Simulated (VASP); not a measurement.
All values below come from PBE GGA, VASP's PBE PAW potentials (set 64) (plane waves; VASP).

VASP ran on this input.

INCAR:
```
# general
SYSTEM  = Al3Sc
PREC    = Accurate
ENCUT   = 300   # plane-wave cut-off (eV)
LREAL   = .False.
LASPH   = .True.

# electronic loop
EDIFF   = 1E-6   # SCF stop (eV)
NELM    = 100
ALGO    = Normal   # blocked Davidson
LMAXMIX = 4   # l cut-off of mixed one-centre charges

# smearing
ISMEAR  = 0   # Gaussian
SIGMA   = 0.1

# functional
GGA     = PE

# ions
ISIF    = 2   # forces and stress, cell fixed

# output
LWAVE   = .False.
LCHARG  = .False.
```

### KPOINTS
```
Automatic mesh
0
Gamma
4 3 1
0 0 0
```

### KPOINTS_OPT
```
k-points along high-symmetry lines
20
Line-mode
Reciprocal
  0.000000  -0.500000   0.000000 ! Y
  0.000000   0.000000   0.000000 ! GAMMA

  0.000000   0.000000   0.000000 ! GAMMA
 -0.500000   0.000000   0.000000 ! Z

  0.000000   0.000000   0.000000 ! GAMMA
 -0.500000  -0.500000   0.000000 ! T
```

**POSCAR**
```
Al3Sc
1
    4.1000000000     0.0000000000     0.0000000000
    0.0000000000     5.7982760000     0.0000000000
    0.0000000000     0.0000000000    23.2479000000
Sc Al
3 9
Direct
 -0.0039340000   0.4540690000   0.4060640000
  0.0043960000   0.9576470000   0.5295970000
  0.0045680000   0.4550420000   0.6560630000
  0.5034010000   0.2076170000   0.3443820000
  0.0059430000   0.9674310000   0.4061650000
  0.5019610000   0.7101090000   0.3448170000
  0.5061720000   0.7083740000   0.4666320000
 -0.0029460000   0.4620890000   0.5318420000
  0.4916340000   0.2171270000   0.4692540000
  0.4983370000   0.2114300000   0.5929000000
 -0.0132550000   0.9576320000   0.6559040000
  0.5037220000   0.7152240000   0.5963830000
```

POTCAR, in this order: Sc_sv Al (PBE.64 set). Program: vasp_std.

Output

OUTCAR:
```
 ion  position               nearest neighbor table
   1  0.996  0.454  0.406-   5 2.82   9 2.86   4 2.86   7 2.86   9 2.88   6 2.89   4 2.90   7 2.92
                             6 2.92   8 2.92   5 2.98
   2  0.004  0.958  0.530-   9 2.87   5 2.87   8 2.87   7 2.90  10 2.90   7 2.91   8 2.93  12 2.93
                            12 2.93  11 2.94  10 2.94   9 2.94
   3  0.005  0.455  0.656-  10 2.87  11 2.89   8 2.89  12 2.90  12 2.90  10 2.91  11 2.92
   4  0.503  0.208  0.344-   5 2.86   1 2.86   5 2.87   6 2.88   1 2.90   9 2.90   6 2.91
   5  0.006  0.967  0.406-   1 2.82   4 2.86   9 2.87   2 2.87   4 2.87   6 2.90   7 2.90   7 2.90
                             6 2.92   9 2.95   1 2.98
   6  0.502  0.710  0.345-   7 2.83   4 2.88   1 2.89   5 2.90   4 2.91   5 2.92   1 2.92
   7  0.506  0.708  0.467-   6 2.83   9 2.85   1 2.86   8 2.90   2 2.90   5 2.90   5 2.90   2 2.91
                             1 2.92   8 2.95   9 2.95  12 3.02
   8  0.997  0.462  0.532-   9 2.87   2 2.87  10 2.88   3 2.89  10 2.89   7 2.90   9 2.90  12 2.91
                             1 2.92   2 2.93   7 2.95  12 2.95
   9  0.492  0.217  0.469-   7 2.85   1 2.86   5 2.87   2 2.87   8 2.87  10 2.87   1 2.88   8 2.90
                             4 2.90   2 2.94   5 2.95   7 2.95
  10  0.498  0.211  0.593-   3 2.87   9 2.87  12 2.88   8 2.88  11 2.88   8 2.89   2 2.90   3 2.91
                            12 2.92   2 2.94  11 2.95
  11  0.987  0.958  0.656-  12 2.80  10 2.88   3 2.89  12 2.90   3 2.92   2 2.94  10 2.95
  12  0.504  0.715  0.596-  11 2.80  10 2.88  11 2.90   3 2.90   3 2.90   8 2.91  10 2.92   2 2.93
                             2 2.93   8 2.95   7 3.02
  LATTYP: Found a simple orthorhombic cell.
 ALAT       =     4.1000000000
 B/A-ratio  =     1.4142136585
 C/A-ratio  =     5.6702195122
...
```

### OSZICAR
```
       N       E                     dE             d eps       ncg     rms          rms(c)
DAV:   1     0.394223020564E+03    0.39422E+03   -0.20941E+04   734   0.828E+02
DAV:   2    -0.378387930133E+02   -0.43206E+03   -0.42522E+03   748   0.430E+02
DAV:   3    -0.587906209280E+02   -0.20952E+02   -0.20298E+02   844   0.979E+01
DAV:   4    -0.595009507981E+02   -0.71033E+00   -0.69782E+00   868   0.155E+01
DAV:   5    -0.595273300299E+02   -0.26379E-01   -0.26071E-01   900   0.289E+00    0.142E+01
DAV:   6    -0.542048273050E+02    0.53225E+01   -0.34493E+01   780   0.313E+01    0.571E+00
DAV:   7    -0.550830749537E+02   -0.87825E+00   -0.21850E+01   796   0.257E+01    0.525E+00
DAV:   8    -0.536331030646E+02    0.14500E+01   -0.13749E+01   836   0.148E+01    0.285E+00
DAV:   9    -0.533672526095E+02    0.26585E+00   -0.22816E+00   764   0.770E+00    0.165E+00
DAV:  10    -0.533125447323E+02    0.54708E-01   -0.29370E-01   756   0.290E+00    0.724E-01
DAV:  11    -0.533071450128E+02    0.53997E-02   -0.87733E-02   812   0.172E+00    0.416E-01
DAV:  12    -0.533020344503E+02    0.51106E-02   -0.21024E-02   812   0.849E-01    0.191E-01
DAV:  13    -0.533025289629E+02   -0.49451E-03   -0.81137E-03   796   0.471E-01    0.140E-01
DAV:  14    -0.533038473755E+02   -0.13184E-02   -0.13182E-03   700   0.214E-01    0.813E-02
DAV:  15    -0.533049335088E+02   -0.10861E-02   -0.12431E-03   588   0.148E-01    0.344E-02
DAV:  16    -0.533055640674E+02   -0.63056E-03   -0.34216E-04   852   0.749E-02    0.261E-02
DAV:  17    -0.533061104163E+02   -0.54635E-03   -0.29026E-04   644   0.730E-02    0.137E-02
DAV:  18    -0.533062633973E+02   -0.15298E-03   -0.56729E-05   636   0.355E-02    0.859E-03
DAV:  19    -0.533063769879E+02   -0.11359E-03   -0.32576E-05   668   0.318E-02    0.569E-03
DAV:  20    -0.533064459079E+02   -0.68920E-04   -0.13221E-05   492   0.125E-02    0.370E-03
DAV:  21    -0.533064859930E+02   -0.40085E-04   -0.15332E-05   500   0.113E-02    0.223E-03
DAV:  22    -0.533065478736E+02   -0.61881E-04   -0.35914E-06   476   0.824E-03    0.144E-03
DAV:  23    -0.533066128862E+02   -0.65013E-04   -0.54341E-06   468   0.708E-03    0.120E-03
DAV:  24    -0.533066358649E+02   -0.22979E-04   -0.19469E-06   476   0.381E-03    0.885E-04
DAV:  25    -0.533066469298E+02   -0.11065E-04   -0.70368E-07   428   0.284E-03    0.370E-04
DAV:  26    -0.533066495077E+02   -0.25780E-05   -0.15531E-07   404   0.219E-03    0.194E-04
DAV:  27    -0.533066506285E+02   -0.11208E-05   -0.71329E-08   364   0.165E-03    0.181E-04
DAV:  28    -0.533066509407E+02   -0.31217E-06   -0.37679E-08   349   0.136E-03
   1 F= -.53306651E+02 E0= -.53290490E+02  d E =-.323215E-01
       N       E                     dE             ncg
       N       E                     dE             ncg
       N       E                     dE             ncg
       N       E                     dE             ncg
       N       E                     dE             ncg
       N       E                     dE             ncg
       N       E                     dE             ncg
       N       E                     dE             ncg
       N       E                     dE             ncg
```

OUTCAR:
```
------------------------ aborting loop because EDIFF is reached ----------------------------------------
  FORCE on cell =-STRESS in cart. coord.  units (eV):
  Direction    XX          YY          ZZ          XY          YZ          ZX
  --------------------------------------------------------------------------------------
  Total       -2.6172321     -3.6762538     -0.1934616      0.0979573      0.1084458     -0.0396377
  in kB       -7.5872841    -10.6573592     -0.5608398      0.2839754      0.3143815     -0.1149085
  external PRESSURE =      -6.2684944 kB  Pullay stress =       0.0000000 kB
  volume of cell :      552.67
      direct lattice vectors                 reciprocal lattice vectors
     4.100000000  0.000000000  0.000000000     0.243902439  0.000000000  0.000000000
     0.000000000  5.798276000  0.000000000     0.000000000  0.172465057  0.000000000
     0.000000000  0.000000000 23.247900000     0.000000000  0.000000000  0.043014638
 POSITION                                       TOTAL-FORCE (eV/Angst)
 -----------------------------------------------------------------------------------
      4.08387      2.63282      9.44014         0.177364      0.505791      0.129464
      0.01802      5.55270     12.31202        -0.181336      0.115175     -0.210731
      0.01873      2.63846     15.25209        -0.110378      0.111374     -0.259232
      2.06394      1.20382      8.00616        -0.042009     -0.299887      0.304503
      0.02437      5.60943      9.44248        -0.096647     -0.397118     -0.848231
      2.05804      4.11741      8.01627        -0.020703      0.273807      0.254878
      2.07531      4.10735     10.84821        -0.148802      0.154143      0.153505
      4.08792      2.67932     12.36421         0.043611     -0.032080     -0.189837
      2.01570      1.25896     10.90917         0.243406     -0.277716     -0.076509
      2.04318      1.22593     13.78368         0.088898     -0.094499      0.394948
      4.04565      5.55261     15.24839         0.123452      0.034307      0.207344
      2.06526      4.14707     13.86465        -0.076857     -0.093299      0.139898
 -----------------------------------------------------------------------------------
    total drift:                                0.001089      0.000649      0.000023
  FREE ENERGIE OF THE ION-ELECTRON SYSTEM (eV)
  ---------------------------------------------------
  free  energy   TOTEN  =       -53.3066509407 eV

  energy  without entropy=      -53.2743294830  energy(sigma->0) =      -53.29049021
```
(Selected blocks of OUTCAR.)

**OUTCAR**
```
 val. band max:        0.2544375547   @ k =   0.2500  -0.3333   0.0000

 cond. band min:       0.3506153798   @ k =   0.0000   0.0000   0.0000


 Fermi energy:         0.3201399206

 k-point     1 :       0.0000    0.0000    0.0000
  band No.  band energies     occupation
      1     -49.4125      2.00000
      2     -48.6740      2.00000
      3     -48.6673      2.00000
      4     -28.2537      2.00000
      5     -28.0492      2.00000
      6     -27.9337      2.00000
      7     -27.4231      2.00000
      8     -27.4171      2.00000
      9     -27.3872      2.00000
     10     -27.3683      2.00000
     11     -27.3541      2.00000
     12     -27.3440      2.00000
     13      -9.0746      2.00000
     14      -7.9147      2.00000
     15      -6.2564      2.00000
     16      -4.8836      2.00000
     17      -4.7680      2.00000
     18      -3.8597      2.00000
     19      -3.7641      2.00000
     20      -3.1075      2.00000
     21      -2.2954      2.00000
     22      -2.2364      2.00000
     23      -1.2993      2.00000
     24      -1.1702      2.00000
     25      -0.9569      2.00000
     26      -0.6411      2.00000
     27      -0.2639      2.00000
     28      -0.1033      2.00000
     29       0.2014      1.90685
     30       0.3506      0.66648
     31       0.5782      0.00026
     32       0.9152      0.00000
     33       1.1472      0.00000
     34       1.4816      0.00000
     35       1.5974      0.00000
     36       1.6541      0.00000
     37       1.6973      0.00000

 k-point     2 :       0.2500    0.0000    0.0000
  band No.  band energies     occupation
      1     -49.4121      2.00000
      2     -48.6735      2.00000
      3     -48.6667      2.00000
      4     -28.2526      2.00000
      5     -28.0598      2.00000
      6     -27.9326      2.00000
      7     -27.4214      2.00000
      8     -27.4156      2.00000
      9     -27.3859      2.00000
     10     -27.3828      2.00000
     11     -27.3679      2.00000
...
```

At this cut-off the stress carries a Pulay error, which pulls relaxed volumes low. The cell holds a wide vacuum, so values per volume refer to the whole cell.

The cell is an unrelaxed slab with vacuum, cut from L1₂ Al3Sc, with its atoms displaced from their ideal sites, so the forces are large. It is a metal: the "val. band max" and "cond. band min" lines only give the levels nearest the Fermi energy on the coarse 4×3×1 mesh, not a band gap.
